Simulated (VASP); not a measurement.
These are PBEsol GGA, VASP's PBE PAW potentials (set 64) (plane waves; VASP) values and carry that method's errors.

Input for VASP

**KPOINTS**
```
Automatic mesh
0
Gamma
9 9 9
0 0 0
```

File POSCAR:
```
CdTe
6.4842960
  0.0000000000   0.4999999668   0.4999999668
  0.4999999668   0.0000000000   0.4999999668
  0.4999999668   0.4999999668   0.0000000000
Cd Te
1 1
Direct
  1.0000000000   1.0000000000   1.0000000000
  0.2500000000   0.2500000000   0.2500000000
```

**INCAR**
```
# general
SYSTEM   =  CdTe
PREC     =  Accurate
ENCUT    =  400
LREAL    =  .False.
LASPH    =  .True.
NBANDS   =  39

# electronic loop
EDIFF    =  1E-7
NELM     =  100
ALGO     =  Normal
LMAXMIX  =  4

# smearing
ISMEAR   =  0
SIGMA    =  0.01

# functional
GGA      =  PS

# output
LWAVE    =  .False.
LCHARG   =  .False.
NEDOS    =  1001

# other
LOPTICS  =  .True.
CSHIFT   =  0.1
```

POTCAR, in this order: Cd Te (PBE.64 set). Program: vasp_std.

Problem. What will the output report for the number of irreducible k-points (NKPTS), largest plane-wave count, number of space-group operations, FFT grid (NGX, NGY, NGZ)?

Solution. 
| Quantity | Result |
|---|---|
| number of irreducible k-points (NKPTS) | 35 |
| largest plane-wave count | 1261 |
| number of space-group operations | 24 |
| FFT grid (NGX, NGY, NGZ) | 30 × 30 × 30 |

The compound is CdTe in the zinc blende structure. It was relaxed first.
